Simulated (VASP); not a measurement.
Zn₃CdSe₄ (space group P-43m): the formation energy from VASP (plane waves, PAW) at several levels of theory. The references are the elements' solids at the same level; no temperature or zero-point terms are added.    Zn₃CdSe₄ is a tetrahedral network, but the selenium reference (trigonal) consists of weakly bound chains. Without a dispersion term, the distances and binding between these chains are unreliable, which carries over to the formation energy.

```json
[
 {"level": "PBEsol", "formation energy (eV/atom)": "-0.630"},
 {"level": "r2SCAN", "formation energy (eV/atom)": "-0.812"}
]
```

The cell of the PBEsol run:

CdZn$_{3}$Se$_{4}$ is taken in the cubic space group P-43m (No. 215), Pearson symbol cP8. Conventional cell: a = b = c = 5.748 Å, α = β = γ = 90.00°. Zn on 3c is surrounded by 4 Se at 2.453 Å (tetrahedral). Cd on 1a has 4 Se at 2.603 Å (tetrahedral). Se on 4e sees 3 Zn at 2.453 Å and 1 Cd at 2.603 Å (tetrahedral). (Neighbours: up to the widest gap in distance over summed covalent radii, below 1.35, at either atom; cation-cation and far metal-metal contacts left out.)

Only levels that ran to the end are used. Left out are those held back, those with too coarse a band path, GW runs whose mesh misses a band edge, hybrids' fits of cells that aren't cubic and levels without matching references; a question may draw on a part of the rest.
